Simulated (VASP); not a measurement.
Here is the system:

```
MnAs
1.0
    3.70738     0.00000     0.00000
   -1.85369     3.21069     0.00000
    0.00000     0.00000     5.65507
Mn As
2 2
Direct
  0.00000   0.00000   0.00000
  0.00000   0.00000   0.50000
  0.66667   0.33333   0.75000
  0.33333   0.66667   0.25000
```

Method: PBE GGA, VASP's PBE PAW potentials (set 64) (plane waves; VASP 6.6.1). Run with 300 eV cut-off, 7×7×4 Γ-centred mesh, Fermi-Dirac smearing of 0.10 eV, potentials Mn_pv As.

At this cut-off the stress carries a Pulay error, which pulls relaxed volumes low. The run has a spin-polarised start. The state is ferromagnetic. Other spin orders were not tried in this run.

**Question.** Estimate the cell moment, energy per atom (σ→0), pressure, band gap (on the k-mesh) with the smallest direct gap where there is one.

**Answer.** 
```yaml
band gap (on the k-mesh): none (metal, semimetal or under 0.01 eV)
cell_moment: 6.18 μB
energy per atom (σ→0): -7062 meV/atom
pressure: -3.34 GPa
```

**Question.** Give the moment on each site (PAW-sphere projection).

**Answer.** 
```json
[
 {"site": "Mn1", "moment (μB)": "3.15"},
 {"site": "Mn2", "moment (μB)": "3.15"},
 {"site": "As3", "moment (μB)": "-0.12"},
 {"site": "As4", "moment (μB)": "-0.12"}
]
```

The absolute energy has meaning only against runs of the same code, potentials and settings.

The structure comes from a computed database's MnAs entry, with the cell scaled from it, so the pressure isn't that of the entry's own cell; how it stands against other phases isn't given here. The cell was not relaxed at this level.
